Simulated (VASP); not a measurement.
MgSe (rock salt), at 1.04 of the tabulated volume:

```
MgSe
1.0
    0.00000     2.76593     2.76593
    2.76593     0.00000     2.76593
    2.76593     2.76593     0.00000
Mg Se
1 1
Direct
  0.00000   0.00000   0.00000
  0.50000   0.50000   0.50000
```

The lowest empty band near X, direction across the valley's axis, from PBE with spin-orbit coupling in VASP (PAW); its two spin partners are averaged. The gap over the points computed is 1.59 eV, and the next band on that side lies 2.36 eV away at the edge.

Settings: 400 eV cut-off, 9×9×9 Γ-centred mesh, Gaussian smearing of 0.050 eV, potentials Mg Se.

```json
[
 {"distance from the edge in k (1/Å)": "0.018", "distance in energy (meV)": "5.3"},
 {"distance from the edge in k (1/Å)": "0.025", "distance in energy (meV)": "10.2"},
 {"distance from the edge in k (1/Å)": "0.035", "distance in energy (meV)": "19.9"},
 {"distance from the edge in k (1/Å)": "0.050", "distance in energy (meV)": "40.4"},
 {"distance from the edge in k (1/Å)": "0.070", "distance in energy (meV)": "78.5"}
]
```

**Question.** Fit E(1 + αE) = ħ²k²/2m* (ħ²/2m0 = 3.810 eV Å²) and predict the row at 0.095 1/Å.

**Answer.** Least squares on the energies gives the electron mass m* = 0.233 m0 and α = 0.24 per eV, and so 142.4 meV. The run gave 142.8 meV, +0.4 meV from the fit.

Left out are points under 3 meV from the edge, since the levels carry 0.1 meV, and points farther than half the way to the next band.

The compound is MgSe in the rock salt structure. The cell was not relaxed at this level.
